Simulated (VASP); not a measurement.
All values below come from PBE GGA, VASP's PBE PAW potentials (set 64) (plane waves; VASP 6.6.1).

A VASP calculation is set up with these files.

### INCAR
```
SYSTEM  =  Mg2Ge
PREC  =  Accurate; ENCUT  =  500; LREAL  =  .FALSE.
LASPH  =  .TRUE.
EDIFF  =  1E-6; NELM  =  100; ALGO  =  Normal
LMAXMIX  =  4
ISMEAR  =  1; SIGMA  =  0.1
GGA  =  PE
IBRION  =  2; NSW  =  40; ISIF  =  3
EDIFFG  =  -0.02; PSTRESS  =  450
LWAVE  =  .FALSE.; LCHARG  =  .FALSE.
```

KPOINTS:
```
Regular mesh
0
Gamma
9 9 9
0 0 0
```

### POSCAR
```
Mg2Ge
1
    0.0000000000     2.8095852561     2.8095852561
    2.8095852561     0.0000000000     2.8095852561
    2.8095852561     2.8095852561    -0.0000000000
Mg Ge
2 1
Direct
  0.2500000000   0.2500000000   0.2500000000
  0.7500000000   0.7500000000   0.7500000000
  1.0000000000   0.0000000000   1.0000000000
```

POTCAR, in this order: Mg Ge_d (PBE.64 set). Program: vasp_std.

Output of the run:

**OSZICAR**
```
       N       E                     dE             d eps       ncg     rms          rms(c)
DAV:   1     0.881531616333E+02    0.88153E+02   -0.92673E+03   975   0.266E+03
DAV:   2     0.310104601727E+01   -0.85052E+02   -0.81383E+02   973   0.476E+02
DAV:   3    -0.649433039745E+01   -0.95954E+01   -0.95162E+01  1065   0.999E+01
DAV:   4    -0.672276054408E+01   -0.22843E+00   -0.22838E+00  1130   0.161E+01
DAV:   5    -0.672699385334E+01   -0.42333E-02   -0.42332E-02  1075   0.244E+00    0.420E+00
DAV:   6    -0.631398497957E+01    0.41301E+00   -0.42669E-01  1130   0.449E+00    0.237E+00
DAV:   7    -0.618981725818E+01    0.12417E+00   -0.29465E-01  1070   0.402E+00    0.497E-01
DAV:   8    -0.618878462819E+01    0.10326E-02   -0.13294E-02  1135   0.203E+00    0.147E-01
DAV:   9    -0.618876202794E+01    0.22600E-04   -0.53813E-04  1105   0.435E-01    0.389E-02
DAV:  10    -0.618874466960E+01    0.17358E-04   -0.45181E-05  1165   0.116E-01    0.927E-03
DAV:  11    -0.618874392700E+01    0.74260E-06   -0.72857E-06  1080   0.433E-02
   1 F= 0.62695500E+01 E0= 0.62695926E+01  d E =0.626955E+01
```

OUTCAR:
```
------------------------ aborting loop because EDIFF is reached ----------------------------------------
  FORCE on cell =-STRESS in cart. coord.  units (eV):
  Direction    XX          YY          ZZ          XY          YZ          ZX
  --------------------------------------------------------------------------------------
  Total       12.4666241     12.4666241     12.4666241      0.0000000      0.0000000      0.0000000
  in kB      450.3008921    450.3008921    450.3008921      0.0000000      0.0000000      0.0000000
  external PRESSURE =       0.3008921 kB  Pullay stress =     450.0000000 kB
  volume of cell :       44.36
      direct lattice vectors                 reciprocal lattice vectors
     0.000000000  2.809585256  2.809585256    -0.177962210  0.177962210  0.177962210
     2.809585256  0.000000000  2.809585256     0.177962210 -0.177962210  0.177962210
     2.809585256  2.809585256  0.000000000     0.177962210  0.177962210 -0.177962210
  FREE ENERGIE OF THE ION-ELECTRON SYSTEM (eV)
  ---------------------------------------------------
  free  energy   TOTEN  =        -6.1887439270 eV

  energy  without entropy=       -6.1886161844  energy(sigma->0) =       -6.18870135
  enthalpy is  TOTEN    =         6.2695499904 eV   P V=       12.4582939174

 reached required accuracy - stopping structural energy minimisation
```
(Selected blocks of OUTCAR.)

The compound is Mg2Ge in the antifluorite structure. It was relaxed first under an external pressure of 45 GPa.
